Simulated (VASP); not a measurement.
A convergence study with VASP on MoS$_{2}$ (atoms displaced from the space group 194 structure): a few settings are varied, all else stays as given below, so the limit is that of these other settings. The cell's lengths are 1 % over those of the tabulated start and one atom is moved, so it is off equilibrium.

```yaml
crystal:
  lattice:
    - [1.59580, -2.76401, 0.00000]
    - [1.59580, 2.76401, 0.00000]
    - [0.00000, 0.00000, 12.42300]
  atoms:
    - { symbol: Mo, position: [0.33333, 0.66667, 0.25000] }
    - { symbol: Mo, position: [0.66667, 0.33333, 0.75000] }
    - { symbol: S, position: [0.33333, 0.66667, 0.87900] }
    - { symbol: S, position: [0.66667, 0.33333, 0.37900] }
    - { symbol: S, position: [0.66667, 0.33333, 0.12100] }
    - { symbol: S, position: [0.35232, 0.68565, 0.62100] }
```

These are PBE GGA, VASP's PBE PAW potentials (set 64) (plane waves; VASP 6.6.1) values and carry that method's errors. The last row used: LREAL = Auto, 600 eV cut-off, 7×7×2 Γ-centred mesh, Gaussian smearing of 0.050 eV, potentials Mo_sv S.

```tsv
setting	E (eV/atom)	pressure (GPa)	largest force (eV/Å)	plane waves
ENCUT = 300, LREAL = .FALSE., PREC = Normal	-7.2536	-3.72	0.962	1320
ENCUT = 400, LREAL = .FALSE., PREC = Normal	-7.2557	-3.67	0.969	2018
ENCUT = 500, LREAL = .FALSE., PREC = Normal	-7.2565	-3.40	0.971	2810
ENCUT = 600, LREAL = .FALSE., PREC = Normal	-7.2568	-3.40	0.973	3684
ENCUT = 500, LREAL = .FALSE., PREC = Accurate	-7.2565	-3.40	0.971	2810
ENCUT = 600, LREAL = .FALSE., PREC = Accurate	-7.2568	-3.40	0.973	3684
ENCUT = 300, LREAL = Auto, PREC = Normal	-7.2540	-3.66	0.965	1320
ENCUT = 400, LREAL = Auto, PREC = Normal	-7.2557	-3.62	0.968	2018
ENCUT = 500, LREAL = Auto, PREC = Normal	-7.2571	…	…	2810
ENCUT = 600, LREAL = Auto, PREC = Normal	-7.2575	-3.33	0.987	3684
ENCUT = 300, LREAL = Auto, PREC = Accurate	-7.2539	-3.73	0.963	1320
ENCUT = 400, LREAL = Auto, PREC = Accurate	-7.2561	-3.66	0.969	2018
ENCUT = 500, LREAL = Auto, PREC = Accurate	-7.2569	-3.45	0.972	2810
ENCUT = 600, LREAL = Auto, PREC = Accurate	-7.2571	…	0.973	3684
```

Question: Complete the blanks.

Answer: 
- ENCUT = 600, LREAL = Auto, PREC = Accurate, pressure (GPa): -3.41
- ENCUT = 500, LREAL = Auto, PREC = Normal, pressure (GPa): -3.36
- ENCUT = 500, LREAL = Auto, PREC = Normal, largest force (eV/Å): 0.960

Left out are rungs that failed or repeat a setting and relaxations that didn't move; long series are thinned to 24 rows.

The compound is MoS2 in the 2H layered structure. The cell was not relaxed at this level, it is distorted from the ideal structure.
